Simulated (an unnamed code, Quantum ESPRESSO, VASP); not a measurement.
## One structure in several programs: LaNi₂B₂C (I4/mmm, 6 atoms in the cell)

Self-consistent single point.

```
LaNi2B2C
1.0
   -1.88921     1.88921     4.90920
    1.88921    -1.88921     4.90920
    1.88921     1.88921    -4.90920
La Ni B C
1 2 2 1
Cartesian
  0.00000   0.00000   0.00000
  0.00000   1.88921   2.45460
  1.88921   0.00000   2.45460
  0.00000   0.00000   3.41808
  0.00000   0.00000   6.40031
  0.00000   0.00000   4.90920
```

Shared settings, as the unnamed code writes them: kpoints.mp_grid.grid = 8 8 8; scf.occupations.method = fermi_dirac; scf.occupations.width = 0.1 eV. Potentials and cutoffs stand in the table.

| code | model | pressure (GPa) | largest force (eV/Å) | cutoff |
|---|---|---|---|---|
| unnamed code | PBEsol, PAW files made with PBE | -4.31 | 0.152 | default |
| Quantum ESPRESSO | PBEsol, SSSP 1.1.2 efficiency (PBE) pseudopotentials | -4.20 | 0.130 | 50 Ry |
| VASP | PBEsol, VASP's PBE PAW potentials (set 64) | -4.72 | 0.182 | 400 eV |

On the unnamed code's run: spin polarisation is off.

The spread over the programs that give each value: pressure within 0.52 GPa; largest force within 0.052 eV/Å.

The unnamed code's pressure is given at a fixed set of plane waves, as the other plane-wave codes print theirs; with its correction for the finite basis it is -4.20 GPa.

VASP's run is marked for a possible Pulay error in its stress at this cutoff; no cutoff test was made.

The starting cell comes from a database of computed structures (which also holds hypothetical and non-ambient phases and stackings), without a prior relaxation at this level.

Left out of this page: Elk and FLEUR (not drawn, or without a comparable value).

Keys are those of the unnamed code.
